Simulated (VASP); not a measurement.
**A VASP study of AlSiGeN (BLYP): structure first, properties next**

What structure does AlSiGeN take at this level, and what are its properties? The steps: rough relaxation of the start cell, relaxing cell and atoms (BLYP), single point with fields (BLYP), band structure (BLYP), density of states (BLYP) and vibrations at Γ (BLYP). The cell is invented: it takes the structure of a Materials Project entry for AlSiCN (space group 156 there), with some of its atoms replaced by other elements, volume scaled by an estimate. It may not be a known or stable phase. The atoms of the start are displaced at random from the sites of a P3m1 cell.

Program: VASP 6.6.1. Level of theory: BLYP; plane waves and PAW (Ge_d, Si, Al, N); invented cell. Results are calculated unless marked as measured.

### 1. Starting point

Before any relaxation, the start is as follows. The structure is triclinic, space group P1 (No. 1). The conventional cell has a = 3.266 Å, b = 3.266 Å, c = 5.311 Å, α = 90.00°, β = 90.00°, γ = 120.00°. Ge has 3 Si at 1.95 to 2.01 Å and 1 Al at 2.14 Å nearest. Nearest to Si lie 1 N at 1.91 Å and 3 Ge at 1.95 to 2.01 Å. Al has 3 N at 1.99 to 2.01 Å and 1 Ge at 2.14 Å nearest. Nearest to N lie 1 Si at 1.91 Å and 3 Al at 1.99 to 2.01 Å. It derives from AlSiCN. it takes the structure of a Materials Project entry for AlSiCN (space group 156 there), with some of its atoms replaced by other elements, volume scaled by an estimate. Farther neighbours and most contacts between anions are not listed.

Structure file:

```cif
data_structure
_symmetry_space_group_name_H-M 'P1'
_symmetry_Int_Tables_number 1
_cell_length_a 3.2664
_cell_length_b 3.2664
_cell_length_c 5.3109
_cell_angle_alpha 90.000
_cell_angle_beta 90.000
_cell_angle_gamma 120.000
_cell_volume 49.07
loop_
_atom_site_label
_atom_site_type_symbol
_atom_site_symmetry_multiplicity
_atom_site_Wyckoff_symbol
_atom_site_fract_x
_atom_site_fract_y
_atom_site_fract_z
_atom_site_occupancy
Ge1 Ge 1 a 0.66711 0.34070 0.10676 1
Si1 Si 1 a 0.00641 0.99890 0.99586 1
Al1 Al 1 a 0.66416 0.33285 0.51037 1
N1 N 1 a 0.00116 0.99854 0.63594 1
```

### 2. Rough relaxation of the start cell

The start is only an estimate, so a cheap relaxation brings it near a minimum before any careful run. BLYP comes from molecular chemistry and underbinds dense solids.

Input file INCAR:

```
SYSTEM = AlSiGeN
PREC = Normal
ENCUT = 520
EDIFF = 1E-05
NELM = 60
ISMEAR = -1
SIGMA = 0.05
LREAL = .FALSE.
ALGO = Fast
GGA = B5
ALDAX = 1
AGGAX = 1
AGGAC = 1
ALDAC = 0
NBANDS = 19
LORBIT = 11
LWAVE = .FALSE.
LCHARG = .FALSE.
KPAR = 2
IBRION = 2
NSW = 40
ISIF = 3
EDIFFG = -0.04
```

Input file POSCAR:

```
AlSiGeN
1.0
    3.2664390000      0.0000000000      0.0000000000
   -1.6332200000      2.8288190000      0.0000000000
    0.0000000000      0.0000000000      5.3109450000
Ge Si Al N
1 1 1 1
Direct
    0.6735850000      0.3328860000      0.1067610000
   -0.0075090000     -0.0064070000      0.9958560000
    0.6686900000      0.3358420000      0.5103710000
   -0.0026200000     -0.0011620000      0.6359420000
```

Input file KPOINTS:

```
Automatic mesh
0
Gamma
6 6 3
0 0 0
```

The projector-augmented-wave data sets are Ge_d, Si, Al and N (PBE family, release 64).

Launch:

```sh
$ mpirun -np 2 vasp_std
```

Log:

```text
[banner, memory and clock lines left out]
running    2 mpi-ranks, on    1 nodes
 distrk:  each k-point on    1 cores,    2 groups
 distr:  one band on    1 cores,    1 groups

 POSCAR found type information on POSCAR GeSiAlN
 POSCAR found :  4 types and       4 ions
|                                                                             |
|               ----> ADVICE to this user running VASP <----                  |
|                                                                             |
|     You enforced a specific xc type in the INCAR file but a different       |
|     [... a line on the potential file left out ...]
|     I HOPE YOU KNOW WHAT YOU ARE DOING!                                     |
|                                                                             |

 LDA part: xc-table for (Slater(with rela. corr.)+VWN5), standard interpolation
 POSCAR, INCAR and KPOINTS ok, starting setup
 FFT: planning ... GRIDC
 FFT: planning ... GRID_SOFT
 FFT: planning ... GRID
 WAVECAR not read
 entering main loop
       N       E                     dE             d eps       ncg     rms          rms(c)
DAV:   1     0.203499724760E+03    0.20350E+03   -0.12787E+04  2475   0.286E+03
DAV:   2     0.947161442306E+01   -0.19403E+03   -0.18466E+03  2291   0.650E+02
DAV:   3    -0.178540195865E+02   -0.27326E+02   -0.26969E+02  2405   0.136E+02
DAV:   4    -0.188869396595E+02   -0.10329E+01   -0.10312E+01  2753   0.285E+01
DAV:   5    -0.189047961675E+02   -0.17857E-01   -0.17855E-01  2557   0.410E+00    0.109E+01
RMM:   6    -0.163036101056E+02    0.26012E+01   -0.69875E+00  2460   0.124E+01    0.501E+00
RMM:   7    -0.161881146663E+02    0.11550E+00   -0.73767E-01  2532   0.641E+00    0.309E+00
RMM:   8    -0.161394601838E+02    0.48654E-01   -0.23887E-01  2457   0.329E+00    0.474E-01
RMM:   9    -0.161378403799E+02    0.16198E-02   -0.53297E-02  2518   0.148E+00    0.286E-01
RMM:  10    -0.161377438502E+02    0.96530E-04   -0.73617E-03  2646   0.700E-01    0.846E-02
RMM:  11    -0.161378487215E+02   -0.10487E-03   -0.13556E-03  2644   0.282E-01    0.607E-02
RMM:  12    -0.161378854621E+02   -0.36741E-04   -0.25343E-04  2368   0.127E-01    0.136E-02
RMM:  13    -0.161378886707E+02   -0.32087E-05   -0.76775E-05  2122   0.662E-02
   1 F= -.16137889E+02 E0= -.16137887E+02  d E =-.161379E+02
 curvature:   0.00 expect dE= 0.000E+00 dE for cont linesearch  0.000E+00
 trial: gam= 0.00000 g(F)=  0.497E+01 g(S)=  0.155E+02 ort = 0.000E+00 (trialstep = 0.100E+01)
 search vector abs. value=  0.204E+02
 bond charge predicted
       N       E                     dE             d eps       ncg     rms          rms(c)
DAV:   1    -0.766666226081E+02   -0.60529E+02   -0.32941E+03  2523   0.180E+03    0.469E+01
RMM:   2    -0.313663503620E+02    0.45300E+02   -0.18832E+02  2764   0.121E+02    0.238E+01
RMM:   3    -0.206139914653E+02    0.10752E+02   -0.91658E+01  2514   0.983E+01    0.110E+01
RMM:   4    -0.186078087607E+02    0.20062E+01   -0.13005E+01  2574   0.313E+01    0.606E+00
RMM:   5    -0.179131932941E+02    0.69462E+00   -0.37401E+00  2541   0.195E+01    0.160E+00
RMM:   6    -0.180236172734E+02   -0.11042E+00   -0.12852E+00  2902   0.841E+00    0.104E+00
RMM:   7    -0.180396873139E+02   -0.16070E-01   -0.16320E-01  2624   0.329E+00    0.582E-01
RMM:   8    -0.180379824466E+02    0.17049E-02   -0.11845E-01  2526   0.310E+00    0.403E-01
RMM:   9    -0.180336774992E+02    0.43049E-02   -0.27212E-02  2493   0.175E+00    0.111E-01
RMM:  10    -0.180345620588E+02   -0.88456E-03   -0.10135E-02  2896   0.719E-01    0.730E-02
RMM:  11    -0.180349041050E+02   -0.34205E-03   -0.21749E-03  3127   0.239E-01    0.657E-02
RMM:  12    -0.180349393623E+02   -0.35257E-04   -0.55391E-04  2482   0.699E-02    0.535E-02
RMM:  13    -0.180350405803E+02   -0.10122E-03   -0.43720E-04  2534   0.108E-01    0.165E-02
RMM:  14    -0.180350715553E+02   -0.30975E-04   -0.35375E-04  1895   0.357E-02    0.103E-02
RMM:  15    -0.180350806743E+02   -0.91190E-05   -0.95742E-05  1419   0.184E-02
   2 F= -.18035081E+02 E0= -.18029353E+02  d E =-.189719E+01
[... from here on, the cycles between the ionic steps are left out ...]
   3 F= -.20191218E+02 E0= -.20188812E+02  d E =-.405333E+01
   4 F= -.20203788E+02 E0= -.20201405E+02  d E =-.406590E+01
   5 F= -.20206294E+02 E0= -.20204029E+02  d E =-.406840E+01
   6 F= -.20356726E+02 E0= -.20354344E+02  d E =-.150433E+00
   7 F= -.20358790E+02 E0= -.20356137E+02  d E =-.152496E+00
   8 F= -.20391111E+02 E0= -.20389725E+02  d E =-.323210E-01
   9 F= -.20391132E+02 E0= -.20389746E+02  d E =-.323417E-01
  10 F= -.20393547E+02 E0= -.20392121E+02  d E =-.241566E-02
  11 F= -.20393738E+02 E0= -.20392328E+02  d E =-.260667E-02
 curvature:  -0.39 expect dE=-0.470E-03 dE for cont linesearch -0.824E-07
 trial: gam= 0.15151 g(F)=  0.742E-03 g(S)=  0.455E-03 ort =-0.430E-04 (trialstep = 0.837E+00)
 search vector abs. value=  0.139E-02
 bond charge predicted
       N       E                     dE             d eps       ncg     rms          rms(c)
DAV:   1    -0.203947118670E+02   -0.97571E-03   -0.16668E-01  2323   0.346E+00    0.164E-01
RMM:   2    -0.203943054434E+02    0.40642E-03   -0.27490E-03  2423   0.495E-01    0.758E-02
RMM:   3    -0.203942109554E+02    0.94488E-04   -0.64740E-04  2625   0.240E-01    0.304E-02
RMM:   4    -0.203941973393E+02    0.13616E-04   -0.14365E-04  2619   0.114E-01    0.117E-02
RMM:   5    -0.203941996069E+02   -0.22676E-05   -0.28719E-05  1712   0.482E-02
  12 F= -.20394200E+02 E0= -.20392772E+02  d E =-.461391E-03
 trial-energy change:   -0.000461  1 .order   -0.000478   -0.000996    0.000040
 step:   0.8047(harm=  0.8047)  dis= 0.00459  next Energy=   -20.394217 (dE=-0.479E-03)
 reached required accuracy - stopping structural energy minimisation
```

The job ended after 3.1 min (2 MPI ranks of AMD EPYC 7R43, shared host; peak memory 0.28 GiB).

The logs omit lines about the potential files and the build; timing stands in the text.

Parts of OUTCAR (step 2):

```text
ion  position               nearest neighbor table
   1  0.674  0.333  0.107-   2 1.95   2 1.96   2 2.01   3 2.14
   2  0.992  0.994  0.996-   4 1.91   1 1.95   1 1.96   1 2.01   3 3.18   3 3.19   3 3.21
   3  0.669  0.336  0.510-   4 1.99   4 2.00   4 2.01   1 2.14   2 3.18   2 3.19   2 3.21
   4  0.997  0.999  0.636-   2 1.91   3 1.99   3 2.00   3 2.01

  LATTYP: Found a hexagonal cell.
 ALAT       =     3.2664390000
 C/A-ratio  =     1.6259128060

 Subroutine GETGRP returns: Found  1 space group operations
 (whereof  1 operations were pure point group operations)

The static configuration has the point symmetry C_1 .

 Found     56 irreducible k-points:

   k-points           NKPTS =     56   k-points in BZ     NKDIM =     56   number of bands    NBANDS=     19

   dimension x,y,z NGX =    18 NGY =   18 NGZ =   30
   dimension x,y,z NGXF=    36 NGYF=   36 NGZF=   60

   ENCUT  =  520.0 eV  38.22 Ry    6.18 a.u.   6.07  6.07  9.87*2*pi/ulx,y,z

   NELECT =      26.0000    total number of electrons

 k-points in reciprocal lattice and weights: Automatic mesh
   0.00000000  0.00000000  0.00000000       0.009
   0.16666667 -0.00000000  0.00000000       0.019
   0.00000000  0.16666667  0.00000000       0.019
  -0.16666667  0.16666667  0.00000000       0.019
   0.33333333  0.00000000  0.00000000       0.019
   0.00000000  0.33333333  0.00000000       0.019
  -0.33333333  0.33333333  0.00000000       0.019
   0.50000000  0.00000000  0.00000000       0.009
   0.00000000  0.50000000  0.00000000       0.009
[...]
0.33333333  0.33333333  0.33333333       0.019
  -0.33333333 -0.33333333  0.33333333       0.019

 average (electrostatic) potential at core
       1 -71.7904       2 -83.1122       3 -75.2968       4 -62.7798

 E-fermi :   7.0799

 k-point     1 :       0.0000    0.0000    0.0000
  band No.  band energies     occupation
    ...
      8      -0.8860      2.00000
      9       2.9883      2.00000
     10       2.9979      2.00000
     11       4.8347      2.00000
     12       5.8792      2.00000
     13       7.5263      0.00027
     14       7.5302      0.00025
     15      10.6507      0.00000
     16      10.7723      0.00000
     17      10.7931      0.00000
    ...

 k-point     2 :       0.1667   -0.0000    0.0000
  band No.  band energies     occupation
    ...
     10       2.7849      2.00000
     11       4.7009      2.00000
     12       5.2039      2.00000
     13       6.8544      1.97827
     14       6.9960      1.68571
     15       9.9128      0.00000
     16      11.6074      0.00000
     17      11.7204      0.00000
     18      12.2876      0.00000
     19      13.2491      0.00000

 k-point     3 :       0.0000    0.1667    0.0000
  band No.  band energies     occupation
    ...
     10       2.7901      2.00000
     11       4.7013      2.00000
     12       5.2068      2.00000
     13       6.8528      1.97894
     14       6.9941      1.69569
     15       9.9135      0.00000
     16      11.6012      0.00000
     17      11.7201      0.00000
     18      12.2901      0.00000
     19      13.2521      0.00000

  Total        0.0067900      0.0149971     -0.0486617     -0.0018033     -0.0040728     -0.0025323
  in kB        0.1646984      0.3637683     -1.1803358     -0.0437406     -0.0987886     -0.0614240
  external PRESSURE =      -0.2172897 kB  Pullay stress =       0.0000000 kB

  energy-cutoff  :      520.00
  volume of cell :       66.05
      direct lattice vectors                 reciprocal lattice vectors
     3.587399533 -0.000687447 -0.000163240     0.278784322  0.161095485  0.000018747
    -1.794292961  3.105119491  0.000947600     0.000061718  0.322084479 -0.000056436
    -0.000999359  0.001039327  5.930374679     0.000007664 -0.000047031  0.168623419

 POSITION                                       TOTAL-FORCE (eV/Angst)
 -----------------------------------------------------------------------------------
      1.79798      1.02511      0.72194        -0.005744      0.002414     -0.016405
      1.79579      3.09710      5.60171        -0.002989      0.010635      0.016290
      1.79126      1.03704      3.24871         0.004299     -0.011887      0.006417
      1.79156      3.10401      3.76661         0.004435     -0.001162     -0.006302
 -----------------------------------------------------------------------------------
    total drift:                               -0.001441     -0.001366     -0.008908

  FREE ENERGIE OF THE ION-ELECTRON SYSTEM (eV)
  ---------------------------------------------------
  free  energy   TOTEN  =       -20.3941996069 eV

  energy  without entropy=      -20.3913437280  energy(sigma->0) =      -20.39277167

 reached required accuracy - stopping structural energy minimisation

 total charge
# of ion       s       p       d       tot
------------------------------------------
    1        1.129   1.470  10.032  12.631
    2        0.743   0.941   0.000   1.684
    3        0.367   0.296   0.000   0.663
    4        1.249   2.436   0.000   3.685
--------------------------------------------------
tot          3.488   5.143  10.032  18.663

[... 3 further parts left out ...]
```

The k-mesh is coarse for a metal. This relaxation is a rough one on cheap settings, only to bring the start near its minimum. The PAW data sets were made with PBE, which is usual practice but a small mismatch for other functionals. After so large a change of volume the plane waves of the start cell no longer fit, so the final stress carries a basis-set error.

The steps of the relaxation:

```csv
step,energy less that of the first step (eV),largest force (eV/Å),pressure (GPa),volume (Å³)
1,0.0000,8.1167,66.36,49.07
2,-1.8972,1.6640,-15.35,94.55
3,-4.0533,1.2552,-2.90,68.77
4,-4.0659,1.3438,-1.61,67.79
5,-4.0684,1.4368,-0.48,66.97
6,-4.2188,0.7646,-1.58,67.38
7,-4.2209,0.6781,-1.61,67.34
8,-4.2532,0.2416,0.40,65.98
9,-4.2532,0.2520,0.51,65.95
10,-4.2557,0.0808,-0.08,66.23
11,-4.2558,0.0978,-0.19,66.17
12,-4.2563,0.0197,-0.02,66.05
```

```csv
cell as run,before,after,change
a (Å),3.266,3.587,+9.8 %
b (Å),3.266,3.586,+9.8 %
c (Å),5.311,5.930,+11.7 %
α (°),90.00,89.97,-0.0 %
β (°),90.00,90.01,+0.0 %
γ (°),120.00,120.03,+0.0 %
volume (Å³/atom),12.27,16.51,+34.6 %
```

The atoms that moved most (Å, as changes of fractional coordinates times the final cell):

```csv
atom,dx,dy,dz,length
Si2,0.019,0.012,-0.305,0.306
Al3,-0.004,-0.006,0.222,0.222
Ge1,-0.021,-0.008,0.089,0.091
N4,0.006,0.003,-0.006,0.009
```

The relaxed structure:

```
Ge Si Al N
1.0
     3.58740   -0.00069   -0.00016
    -1.79429    3.10512    0.00095
    -0.00100    0.00104    5.93037
Ge Si Al N
1 1 1 1
Direct
  0.66640 0.33024 0.12170
  0.99967 0.99732 0.94445
  0.66650 0.33394 0.54777
  0.99957 0.99965 0.63501
```

Numbers from this step:

```
electrons                       : 26
bands                           : 19
irreducible k-points            : 56
symmetry operations             : 1
free energy (TOTEN)             : -20.39 eV
energy at zero smearing         : -20.39 eV
Fermi energy                    : 7.080 eV
pressure                        : -0.02173 GPa
metallic                        : yes
SCF cycles over all ionic steps : 93
```

It ends with a largest force of 0.020 eV/Å and a pressure of -0.02 GPa.

[end of part 1 of 4]

[Lines on the potential files, build, host, timing and source positions are cut from VASP's logs without a mark.]

[Logs are printed without paths, hosts, clocks, repeated set-up lines and the standing remarks that a program may print on its own settings, such as how far it seeks lower states.]

[Hosts, paths, dates, database ids (printed as entryN), source tags and the programs' standing remarks are cut or masked in the printed files.]

[A measured line is paired with the nearest computed mode of its activity, which favours agreement.]

[In band tables of VASP the shares of atoms and orbitals are scaled to a sum of 1 inside the atoms' spheres.]
